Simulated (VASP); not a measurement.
These are PBEsol GGA, VASP's PBE PAW potentials (set 64) (plane waves; VASP) values and carry that method's errors.

The input files of a VASP run:

### INCAR
```
# general
SYSTEM  = MgSe
PREC    = Accurate
ENCUT   = 500
LREAL   = .False.
LASPH   = .True.   # aspherical one-centre terms

# electronic loop
EDIFF   = 1E-6
NELM    = 100
ALGO    = Normal
LMAXMIX = 4

# smearing
ISMEAR  = 0   # Gaussian
SIGMA   = 0.05   # width (eV)

# functional
GGA     = PS   # PBEsol

# ions
IBRION  = 2   # conjugate gradients
NSW     = 40
ISIF    = 3
EDIFFG  = -0.02
PSTRESS = 50

# output
LWAVE   = .False.
LCHARG  = .False.
```

File KPOINTS:
```
kpoints
0
G
 6 6 4
0 0 0
```

**POSCAR**
```
MgSe
1
    4.0986554223    -0.0000000000     0.0000000000
   -2.0493277112     3.5495398544     0.0000000000
   -0.0000000000    -0.0000000000     6.5904916684
Mg Se
2 2
Direct
  0.3333330000   0.6666670000   0.9976676021
  0.6666670000   0.3333330000   0.4976676021
  0.3333330000   0.6666670000   0.3773323979
  0.6666670000   0.3333330000   0.8773323979
```

POTCAR, in this order: Mg Se (PBE.64 set). Program: vasp_std.

Output of the run:

File OUTCAR:
```
 ion  position               nearest neighbor table
   1  0.333  0.667  0.998-   4 2.50   4 2.50   4 2.50   3 2.50
   2  0.667  0.333  0.498-   3 2.50   3 2.50   3 2.50   4 2.50
   3  0.333  0.667  0.377-   2 2.50   2 2.50   2 2.50   1 2.50
   4  0.667  0.333  0.877-   1 2.50   1 2.50   1 2.50   2 2.50
  LATTYP: Found a hexagonal cell.
 ALAT       =     4.0986554223
 C/A-ratio  =     1.6079643174
 Subroutine PRICEL returns:
 Original cell was already a primitive cell.
 Subroutine GETGRP returns: Found 12 space group operations
The static configuration has the point symmetry C_3v.
 The point group associated with its full space group is C_6v.
The dynamic configuration has the point symmetry C_3v.
 Subroutine INISYM returns: Found 12 space group operations
 Subroutine IBZKPT returns following result:
 Found     21 irreducible k-points:

 Following reciprocal coordinates:
            Coordinates               Weight
  0.000000  0.000000  0.000000      1.000000
  0.166667  0.000000  0.000000      6.000000
  0.333333  0.000000  0.000000      6.000000
  0.500000  0.000000  0.000000      3.000000
  0.166667  0.166667  0.000000      6.000000
...
```

OSZICAR:
```
       N       E                     dE             d eps       ncg     rms          rms(c)
DAV:   1     0.693380835774E+02    0.69338E+02   -0.58167E+03   504   0.103E+03
DAV:   2    -0.111229623359E+02   -0.80461E+02   -0.75893E+02   776   0.158E+02
DAV:   3    -0.165400219847E+02   -0.54171E+01   -0.54030E+01   644   0.481E+01
DAV:   4    -0.166007787772E+02   -0.60757E-01   -0.60745E-01   592   0.609E+00
DAV:   5    -0.166014623469E+02   -0.68357E-03   -0.68355E-03   640   0.665E-01    0.431E+00
DAV:   6    -0.159926238311E+02    0.60884E+00   -0.10145E+00   532   0.503E+00    0.272E+00
DAV:   7    -0.159036033254E+02    0.89021E-01   -0.39590E-01   568   0.320E+00    0.131E+00
DAV:   8    -0.159063461478E+02   -0.27428E-02   -0.11108E-02   556   0.755E-01    0.207E-01
DAV:   9    -0.159063282044E+02    0.17943E-04   -0.15944E-04   632   0.971E-02    0.125E-01
DAV:  10    -0.159065588130E+02   -0.23061E-03   -0.47036E-04   548   0.134E-01    0.505E-02
DAV:  11    -0.159065453727E+02    0.13440E-04   -0.49809E-05   584   0.369E-02    0.796E-03
DAV:  12    -0.159065467908E+02   -0.14181E-05   -0.34067E-06   556   0.119E-02    0.376E-03
DAV:  13    -0.159065467400E+02    0.50767E-07   -0.12069E-07   296   0.220E-03
   1 F= -.12914346E+02 E0= -.12914346E+02  d E =-.129143E+02
```

### OUTCAR
```
------------------------ aborting loop because EDIFF is reached ----------------------------------------
  FORCE on cell =-STRESS in cart. coord.  units (eV):
  Direction    XX          YY          ZZ          XY          YZ          ZX
  --------------------------------------------------------------------------------------
  Total        3.0271811      3.0271813      2.9437836     -0.0000000      0.0000000      0.0000000
  in kB       50.5845277     50.5845316     49.1909462     -0.0000000      0.0000000      0.0000000
  external PRESSURE =       0.1200018 kB  Pullay stress =      50.0000000 kB
  volume of cell :       95.88
      direct lattice vectors                 reciprocal lattice vectors
     4.098655422  0.000000000  0.000000000     0.243982452  0.140863329  0.000000000
    -2.049327711  3.549539854  0.000000000     0.000000000  0.281726658  0.000000000
     0.000000000  0.000000000  6.590491668     0.000000000  0.000000000  0.151733748
 POSITION                                       TOTAL-FORCE (eV/Angst)
 -----------------------------------------------------------------------------------
     -0.00000      2.36636      6.57512         0.000000      0.000000     -0.015125
      2.04933      1.18318      3.27987         0.000000      0.000000     -0.015125
     -0.00000      2.36636      2.48681        -0.000000      0.000000      0.015125
      2.04933      1.18318      5.78205         0.000000     -0.000000      0.015125
 -----------------------------------------------------------------------------------
    total drift:                               -0.000729      0.000421     -0.000398
  FREE ENERGIE OF THE ION-ELECTRON SYSTEM (eV)
  ---------------------------------------------------
  free  energy   TOTEN  =       -15.9065467400 eV

  energy  without entropy=      -15.9065467400  energy(sigma->0) =      -15.90654674
  enthalpy is  TOTEN    =       -12.9143461626 eV   P V=        2.9922005774

 reached required accuracy - stopping structural energy minimisation
```
(Selected blocks of OUTCAR.)

The structure was generated: MgSe was put into the wurtzite type (P6_3mc), which need not be its known phase. It was relaxed first under an external pressure of 5 GPa.
